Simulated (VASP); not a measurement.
Method: PBE GGA, VASP's PBE PAW potentials (set 64) (plane waves; VASP).

A VASP calculation is set up with these files.

KPOINTS:
```
Automatic mesh
0
Gamma
1 1 1
0 0 0
```

**POSCAR**
```
Al33As32
1.0
 11.4648462108   0.0000000000   0.0000000000
  0.0000000000  11.4648462108   0.0000000000
  0.0000000000   0.0000000000  11.4648462108
Al As
33 32
Cartesian
  5.7324231054   0.0000000000   0.0000000000
  8.5986346581   2.8662115527   0.0000000000
  8.5986346581   0.0000000000   2.8662115527
  0.0000000000   0.0000000000   0.0000000000
  2.8662115527   2.8662115527   0.0000000000
  5.7324231054   5.7324231054   0.0000000000
  8.5986346581   8.5986346581   0.0000000000
  2.8662115527   0.0000000000   2.8662115527
  5.7078195454   2.8225992777   2.9094798823
  8.5986346581   5.7324231054   2.8662115527
  5.7324231054   0.0000000000   5.7324231054
  8.5986346581   2.8662115527   5.7324231054
  8.5986346581   0.0000000000   8.5986346581
  0.0000000000   5.7324231054   0.0000000000
  2.8662115527   8.5986346581   0.0000000000
  0.0000000000   2.8662115527   2.8662115527
  2.8347405499   5.7551349657   2.8781120631
  5.7324231054   8.5986346581   2.8662115527
  0.0000000000   0.0000000000   5.7324231054
  2.9064302332   2.8581288361   5.7376969347
  5.7270460925   5.7045176697   5.7714838364
  8.5986346581   8.5986346581   5.7324231054
  2.8662115527   0.0000000000   8.5986346581
  5.7324231054   2.8662115527   8.5986346581
  8.5986346581   5.7324231054   8.5986346581
  0.0000000000   8.5986346581   2.8662115527
  0.0000000000   5.7324231054   5.7324231054
  2.8662115527   8.5986346581   5.7324231054
  0.0000000000   2.8662115527   8.5986346581
  2.8662115527   5.7324231054   8.5986346581
  5.7324231054   8.5986346581   8.5986346581
  0.0000000000   8.5986346581   8.5986346581
  4.3117222927   4.3273947374   4.3037427597
  7.1655288817   1.4331057763   1.4331057763
 10.0317404344   4.2993173290   1.4331057763
 10.0317404344   1.4331057763   4.2993173290
  1.4331057763   1.4331057763   1.4331057763
  4.2879442016   4.2826474427   1.4344471634
  7.1655288817   7.1655288817   1.4331057763
 10.0317404344  10.0317404344   1.4331057763
  4.2563585503   1.3857101021   4.2641202512
  7.1702523984   4.3466442142   4.3395589392
 10.0317404344   7.1655288817   4.2993173290
  7.1655288817   1.4331057763   7.1655288817
 10.0317404344   4.2993173290   7.1655288817
 10.0317404344   1.4331057763  10.0317404344
  1.4331057763   7.1655288817   1.4331057763
  4.2993173290  10.0317404344   1.4331057763
  1.4450177516   4.2755621677   4.3170190516
  4.3100254954   7.1848586125   4.3033988143
  7.1655288817  10.0317404344   4.2993173290
  1.4331057763   1.4331057763   7.1655288817
  4.3116076442   4.3467588627   7.1823019518
  7.1655288817   7.1655288817   7.1655288817
 10.0317404344  10.0317404344   7.1655288817
  4.2993173290   1.4331057763  10.0317404344
  7.1655288817   4.2993173290  10.0317404344
 10.0317404344   7.1655288817  10.0317404344
  1.4331057763  10.0317404344   4.2993173290
  1.4331057763   7.1655288817   7.1655288817
  4.2993173290  10.0317404344   7.1655288817
  1.4331057763   4.2993173290  10.0317404344
  4.2993173290   7.1655288817  10.0317404344
  7.1655288817  10.0317404344  10.0317404344
  1.4331057763  10.0317404344  10.0317404344
```

**INCAR**
```
# general
SYSTEM  = Al33As32
PREC    = Normal
ENCUT   = 400
LREAL   = Auto
LASPH   = .True.
ISYM    = 0
NELECT  = 260.0

# electronic loop
EDIFF   = 1E-5
NELM    = 100
NELMIN  = 4
ALGO    = Fast
LMAXMIX = 4

# smearing
ISMEAR  = 0
SIGMA   = 0.05

# functional
GGA     = PE

# ions
IBRION  = 2
NSW     = 60
ISIF    = 2
EDIFFG  = -0.03

# output
LWAVE   = .True.
LCHARG  = .False.
```

POTCAR, in this order: Al As (PBE.64 set). Program: vasp_gam.

The run wrote:

OSZICAR:
```
...
RMM:  15    -0.291689350400E+03   -0.83886E-06   -0.15296E-05   199   0.911E-03
   1 F= -.29168935E+03 E0= -.29166118E+03  d E =-.291689E+03
       N       E                     dE             d eps       ncg     rms          rms(c)
DAV:   1    -0.292233907711E+03   -0.54456E+00   -0.66413E+00   356   0.524E+00    0.106E+00
RMM:   2    -0.292272286932E+03   -0.38379E-01   -0.56705E-01   327   0.133E+00    0.414E-01
RMM:   3    -0.292278421098E+03   -0.61342E-02   -0.94465E-02   331   0.591E-01    0.290E-01
RMM:   4    -0.292279196826E+03   -0.77573E-03   -0.18123E-02   341   0.275E-01    0.175E-01
RMM:   5    -0.292279523755E+03   -0.32693E-03   -0.45842E-03   335   0.151E-01    0.800E-02
RMM:   6    -0.292279659045E+03   -0.13529E-03   -0.16025E-03   381   0.790E-02    0.619E-02
RMM:   7    -0.292279679033E+03   -0.19987E-04   -0.19019E-04   327   0.276E-02    0.274E-02
RMM:   8    -0.292279674816E+03    0.42168E-05   -0.54443E-05   284   0.149E-02
   2 F= -.29227967E+03 E0= -.29225181E+03  d E =-.590324E+00
       N       E                     dE             d eps       ncg     rms          rms(c)
DAV:   1    -0.292304065215E+03   -0.24386E-01   -0.45401E-01   372   0.137E+00    0.288E-01
RMM:   2    -0.292306681640E+03   -0.26164E-02   -0.39094E-02   326   0.348E-01    0.109E-01
RMM:   3    -0.292307129461E+03   -0.44782E-03   -0.67762E-03   333   0.156E-01    0.776E-02
RMM:   4    -0.292307174537E+03   -0.45077E-04   -0.12444E-03   339   0.725E-02    0.474E-02
RMM:   5    -0.292307196198E+03   -0.21661E-04   -0.30470E-04   325   0.395E-02    0.203E-02
RMM:   6    -0.292307205633E+03   -0.94348E-05   -0.11143E-04   296   0.211E-02    0.158E-02
RMM:   7    -0.292307207170E+03   -0.15373E-05   -0.13704E-05   198   0.803E-03
   3 F= -.29230721E+03 E0= -.29227937E+03  d E =-.617857E+00
       N       E                     dE             d eps       ncg     rms          rms(c)
DAV:   1    -0.292408434704E+03   -0.10123E+00   -0.37321E+00   332   0.330E+00    0.612E-01
RMM:   2    -0.292426293712E+03   -0.17859E-01   -0.22796E-01   326   0.764E-01    0.217E-01
RMM:   3    -0.292429119258E+03   -0.28255E-02   -0.36620E-02   330   0.328E-01    0.157E-01
RMM:   4    -0.292429339127E+03   -0.21987E-03   -0.57251E-03   337   0.139E-01    0.765E-02
RMM:   5    -0.292429406478E+03   -0.67351E-04   -0.11160E-03   332   0.664E-02    0.279E-02
RMM:   6    -0.292429429308E+03   -0.22830E-04   -0.23100E-04   329   0.318E-02    0.113E-02
RMM:   7    -0.292429435489E+03   -0.61815E-05   -0.70666E-05   241   0.164E-02
   4 F= -.29242944E+03 E0= -.29240172E+03  d E =-.122228E+00
       N       E                     dE             d eps       ncg     rms          rms(c)
DAV:   1    -0.292458149660E+03   -0.28720E-01   -0.62365E+00   326   0.425E+00    0.794E-01
RMM:   2    -0.292488430001E+03   -0.30280E-01   -0.38059E-01   326   0.994E-01    0.275E-01
RMM:   3    -0.292493357520E+03   -0.49275E-02   -0.61107E-02   330   0.428E-01    0.210E-01
RMM:   4    -0.292493707171E+03   -0.34965E-03   -0.94328E-03   337   0.180E-01    0.102E-01
RMM:   5    -0.292493816377E+03   -0.10921E-03   -0.19152E-03   333   0.873E-02    0.348E-02
RMM:   6    -0.292493855954E+03   -0.39577E-04   -0.40974E-04   349   0.416E-02    0.158E-02
RMM:   7    -0.292493865724E+03   -0.97699E-05   -0.11049E-04   272   0.205E-02    0.888E-03
RMM:   8    -0.292493867897E+03   -0.21728E-05   -0.22509E-05   209   0.942E-03
   5 F= -.29249387E+03 E0= -.29246633E+03  d E =-.186661E+00
       N       E                     dE             d eps       ncg     rms          rms(c)
DAV:   1    -0.292531252086E+03   -0.37386E-01   -0.94932E-01   348   0.194E+00    0.329E-01
RMM:   2    -0.292535124278E+03   -0.38722E-02   -0.55398E-02   326   0.440E-01    0.129E-01
RMM:   3    -0.292535903830E+03   -0.77955E-03   -0.10027E-02   330   0.200E-01    0.890E-02
RMM:   4    -0.292536009976E+03   -0.10615E-03   -0.16499E-03   334   0.904E-02    0.475E-02
RMM:   5    -0.292536050450E+03   -0.40474E-04   -0.45384E-04   334   0.504E-02    0.206E-02
RMM:   6    -0.292536063158E+03   -0.12708E-04   -0.14569E-04   342   0.258E-02    0.171E-02
RMM:   7    -0.292536065528E+03   -0.23703E-05   -0.19555E-05   204   0.101E-02
   6 F= -.29253607E+03 E0= -.29250872E+03  d E =-.421976E-01
       N       E                     dE             d eps       ncg     rms          rms(c)
DAV:   1    -0.292541332205E+03   -0.52690E-02   -0.40159E-01   340   0.126E+00    0.212E-01
RMM:   2    -0.292542947694E+03   -0.16155E-02   -0.23079E-02   326   0.285E-01    0.837E-02
RMM:   3    -0.292543278550E+03   -0.33086E-03   -0.42084E-03   330   0.130E-01    0.588E-02
RMM:   4    -0.292543324907E+03   -0.46356E-04   -0.70013E-04   336   0.590E-02    0.317E-02
RMM:   5    -0.292543342066E+03   -0.17159E-04   -0.19226E-04   329   0.329E-02    0.132E-02
RMM:   6    -0.292543346885E+03   -0.48187E-05   -0.57986E-05   260   0.168E-02
   7 F= -.29254335E+03 E0= -.29251614E+03  d E =-.494790E-01
       N       E                     dE             d eps       ncg     rms          rms(c)
DAV:   1    -0.292549031840E+03   -0.56898E-02   -0.42673E-01   332   0.124E+00    0.190E-01
RMM:   2    -0.292550830626E+03   -0.17988E-02   -0.22987E-02   326   0.272E-01    0.697E-02
RMM:   3    -0.292551164867E+03   -0.33424E-03   -0.39746E-03   333   0.120E-01    0.487E-02
RMM:   4    -0.292551195349E+03   -0.30482E-04   -0.62114E-04   331   0.515E-02    0.229E-02
RMM:   5    -0.292551208505E+03   -0.13155E-04   -0.14019E-04   327   0.263E-02    0.112E-02
RMM:   6    -0.292551211111E+03   -0.26059E-05   -0.30246E-05   214   0.128E-02
   8 F= -.29255121E+03 E0= -.29252421E+03  d E =-.786423E-02
       N       E                     dE             d eps       ncg     rms          rms(c)
DAV:   1    -0.292551588879E+03   -0.38037E-03   -0.58087E-02   364   0.458E-01    0.702E-02
RMM:   2    -0.292551838205E+03   -0.24933E-03   -0.31755E-03   326   0.101E-01    0.257E-02
RMM:   3    -0.292551885686E+03   -0.47481E-04   -0.55776E-04   333   0.448E-02    0.184E-02
RMM:   4    -0.292551889878E+03   -0.41921E-05   -0.86367E-05   304   0.193E-02
   9 F= -.29255189E+03 E0= -.29252496E+03  d E =-.854299E-02
       N       E                     dE             d eps       ncg     rms          rms(c)
DAV:   1    -0.292554214888E+03   -0.23292E-02   -0.11620E-01   326   0.659E-01    0.108E-01
RMM:   2    -0.292554821023E+03   -0.60614E-03   -0.74805E-03   326   0.156E-01    0.408E-02
RMM:   3    -0.292554940912E+03   -0.11989E-03   -0.12512E-03   332   0.684E-02    0.277E-02
RMM:   4    -0.292554947333E+03   -0.64214E-05   -0.17734E-04   331   0.292E-02    0.110E-02
RMM:   5    -0.292554951990E+03   -0.46571E-05   -0.43693E-05   234   0.151E-02
  10 F= -.29255495E+03 E0= -.29252826E+03  d E =-.306211E-02
       N       E                     dE             d eps       ncg     rms          rms(c)
DAV:   1    -0.292555171920E+03   -0.22459E-03   -0.23130E-02   364   0.294E-01    0.482E-02
RMM:   2    -0.292555299034E+03   -0.12711E-03   -0.15435E-03   326   0.710E-02    0.188E-02
RMM:   3    -0.292555324357E+03   -0.25323E-04   -0.26120E-04   332   0.314E-02    0.132E-02
RMM:   4    -0.292555325813E+03   -0.14569E-05   -0.38189E-05   228   0.136E-02
  11 F= -.29255533E+03 E0= -.29252874E+03  d E =-.343594E-02
       N       E                     dE             d eps       ncg     rms          rms(c)
DAV:   1    -0.292556152376E+03   -0.82802E-03   -0.38590E-02   326   0.387E-01    0.675E-02
RMM:   2    -0.292556318768E+03   -0.16639E-03   -0.23662E-03   326   0.897E-02    0.258E-02
RMM:   3    -0.292556355649E+03   -0.36881E-04   -0.41070E-04   330   0.402E-02    0.173E-02
RMM:   4    -0.292556359695E+03   -0.40453E-05   -0.63551E-05   287   0.176E-02
  12 F= -.29255636E+03 E0= -.29253010E+03  d E =-.103388E-02
```

### OUTCAR
```
------------------------ aborting loop because EDIFF is reached ----------------------------------------
  FORCE on cell =-STRESS in cart. coord.  units (eV):
  Direction    XX          YY          ZZ          XY          YZ          ZX
  --------------------------------------------------------------------------------------
  Total       12.0726743     13.5747056     12.5016171      0.0272579      0.0089740      0.0858529
  in kB       12.8353988     14.4323251     13.2914412      0.0289800      0.0095409      0.0912769
  external PRESSURE =      13.5197217 kB  Pullay stress =       0.0000000 kB
  volume of cell :     1506.97
      direct lattice vectors                 reciprocal lattice vectors
    11.464846211  0.000000000  0.000000000     0.087223150  0.000000000  0.000000000
     0.000000000 11.464846211  0.000000000     0.000000000  0.087223150  0.000000000
     0.000000000  0.000000000 11.464846211     0.000000000  0.000000000  0.087223150
  FREE ENERGIE OF THE ION-ELECTRON SYSTEM (eV)
  ---------------------------------------------------
  free  energy   TOTEN  =      -292.5563596945 eV

  energy  without entropy=     -292.5038449958  energy(sigma->0) =     -292.53010235

 reached required accuracy - stopping structural energy minimisation
```
(Selected blocks of OUTCAR.)

File CONTCAR:
```
Al33As32
   1.00000000000000
    11.4648462107999993    0.0000000000000000    0.0000000000000000
     0.0000000000000000   11.4648462107999993    0.0000000000000000
     0.0000000000000000    0.0000000000000000   11.4648462107999993
  Al              As
    33    32
Direct
     0.4993518467884509    0.9984382379396808    0.9982493348580197
     0.7523505954413900    0.2500774631657734    0.9980868525110485
     0.7521810836436749    0.9983313215736239    0.2505676397276657
     0.9997409987038319    0.0004164532714865    0.0000972803190258
     0.2486363635591564    0.2479103899342521    0.9998163355872066
     0.5012026762765402    0.5017861908991345    0.9998546159495130
     0.7499661932315916    0.7494464779527285    0.0002418030415346
     0.2484256036883313    0.9995775096432358    0.2484690878505296
     0.5090153001211850    0.2390939059818505    0.2411956230859170
     0.7505983015019388    0.5018275737054155    0.2487319673317097
     0.5012525960048275    0.9995701336185221    0.5016476265382011
     0.7507198933336426    0.2479426095480473    0.5017637246920486
     0.7499366669521499    0.0005546482622366    0.7499172945399487
     0.9975165441086404    0.4997493290020075    0.9979482115344033
     0.2506981504618203    0.7517561958427881    0.9979378130866225
     0.9992834156842286    0.2479416890223574    0.2486925216983041
     0.2399386484841209    0.5107601722271755    0.2402790250122420
     0.5013822122285045    0.7499198718286554    0.2485518392286490
     0.9979100126634750    0.9985061646049895    0.4997162740063079
     0.2416620305582775    0.2396189376452723    0.5096179092990142
     0.5095489787802405    0.5107938974067343    0.5105819603194752
     0.7524616587448216    0.7517852704951918    0.4996220031563250
     0.2505347194135826    0.9984567589635511    0.7521240610905845
     0.5013776990886242    0.2479625817436035    0.7509319553627862
     0.7524014478556554    0.4998373566375927    0.7524626348298551
     0.9974423213870949    0.7517576425792593    0.2506745700298544
     0.9992355101333754    0.5018533182789892    0.5017075594197016
     0.2485249579308680    0.7499758876788621    0.5018120385557830
     0.9977872723612661    0.2500282179204402    0.7522628654203243
     0.2485562647566423    0.5019695827603581    0.7509490065739465
     0.4993402957496527    0.7517244256526252    0.7524613739809241
     0.9998647078406233    0.7495513775740011    0.7500156047746388
     0.3752178515029332    0.3764221678690148    0.3749414210462768
     0.6316011892716038    0.1185722300851008    0.1186201980323966
     0.8749781360182273    0.3749342942891915    0.1252551496728917
     0.8749621241541058    0.1249791389268542    0.3751395633746538
     0.1244893712806369    0.1245082465560623    0.1247859466064721
     0.3748526855066943    0.3749732158919962    0.1260435882936159
     0.6253296574681331    0.6251926042204708    0.1247835602603725
     0.8748656857980752    0.8750064599696072    0.1243912832247745
     0.3748689959992162    0.1248347756023164    0.3751464676676899
     0.6243422233314827    0.3750498609161496    0.3754089803982877
     0.8749508490963579    0.6248707014998722    0.3751713660956542
     0.6251332547363555    0.1246416129366117    0.6253725669525079
     0.8749786226730749    0.3749454358270849    0.6251833669651571
     0.8749177520684206    0.1242787930409273    0.8750347091231094
     0.1178891885151169    0.6319149577149289    0.1181673268536751
     0.3750311592789816    0.8748843863604540    0.1251537822627848
     0.1255517034014765    0.3749559168674928    0.3751860403332377
     0.3749809866910991    0.6244866646168838    0.3752265065525578
     0.6249869164910086    0.8748753871797553    0.3750736292729216
     0.1185816871519081    0.1187409754626026    0.6315639018186233
     0.3751361909152554    0.3751216126456637    0.6249952071592488
     0.6320724997760394    0.6319592678935163    0.6321668248986352
     0.8750754265543375    0.8751220719547318    0.6257821439072777
     0.3749520285695959    0.1249919107147746    0.8752284292229852
     0.6249830997275334    0.3749952865683827    0.8752849892581666
     0.8749941184042387    0.6257785160668268    0.8751509456179267
     0.1249079571522875    0.8748417801828029    0.3751648989542505
     0.1245329912074189    0.6252183429440474    0.6255574708378319
     0.3749393641165985    0.8748695173013739    0.6252086006761771
     0.1249973349095961    0.3748872505366477    0.8752800826082614
     0.3750532671041978    0.6248844015660512    0.8752447441172252
     0.6256434041278229    0.8750911010209972    0.8752330602745829
     0.1243053095219394    0.8750285214103544    0.8750498342476616
```

The cell is charged, with a uniform compensating background. The supercell is sampled at Γ alone, which is coarse: total energies, pressure and levels can be off, energies of defects by several tenths of an eV.

The cell is a supercell with a defect, built from AlAs (zinc blende): Al_i, charge -1. The run is not spin-polarised, so no state with unpaired spins was tried. The smearing spreads the top two electrons over two levels 0.03 eV apart (occupations 1.30 and 0.70), so the energy and geometry belong to this mixed filling, not to a closed-shell defect state. Both levels lie about where the conduction band of AlAs begins in PBE, so these electrons are probably spread over the host and not bound to the interstitial. The run then doesn't show that a localised charge state -1 exists.
